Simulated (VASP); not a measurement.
A run of VASP 6.6.1:

Contents of INCAR:

```
PREC = Accurate
ENCUT = 520
EDIFF = 1E-6
ISMEAR = 0
SIGMA = 0.1
LREAL = F
LASPH = T
NELM = 60
ALGO = Normal
ISIF = 2
LWAVE = F
LCHARG = F
METAGGA = SCAN
LMIXTAU = T
IVDW = 11
IBRION = 2
NSW = 60
EDIFFG = -0.01
```

Contents of KPOINTS:

```
regular mesh
0
Gamma
  6 6 6
```

POSCAR

```
ZnAg3Sb
1.0
    4.7544963600      0.0000000000      0.0000000000
    0.0000000000      4.7544963600      0.0000000000
    0.0000000000      0.0000000000      4.7544963600
Zn Ag Sb
1 3 1
Selective dynamics
Direct
    0.5000000000      0.5000000000      0.5000000000  F F F
    0.0000000000      0.5000000000      0.5000000000  T T T
    0.5000000000      0.0000000000      0.5000000000  T T T
    0.5000000000      0.5000000000      0.0000000000  T T T
    0.0000000000      0.0000000000      0.0000000000  T T T
```

Potentials or basis: VASP PAW PBE potentials, release 64 (Zn, Ag, Sb).

Run with:

```sh
$ cat potpaw_PBE.64/Zn/POTCAR potpaw_PBE.64/Ag/POTCAR potpaw_PBE.64/Sb/POTCAR > POTCAR
$ mpirun -np 1 vasp_std > vasp.out
```

Hardware: 1 thread of AMD EPYC 7R43 64-Core Processor (Zen 3) (shared host).

Question: How long does it take, and how much memory?

Answer: It took 10 min on 1 thread of AMD EPYC 7R43 64-Core Processor (Zen 3), with other jobs on the host, peak memory 0.22 GiB. Counts: scf iterations 22, k points 20, ion steps 1.
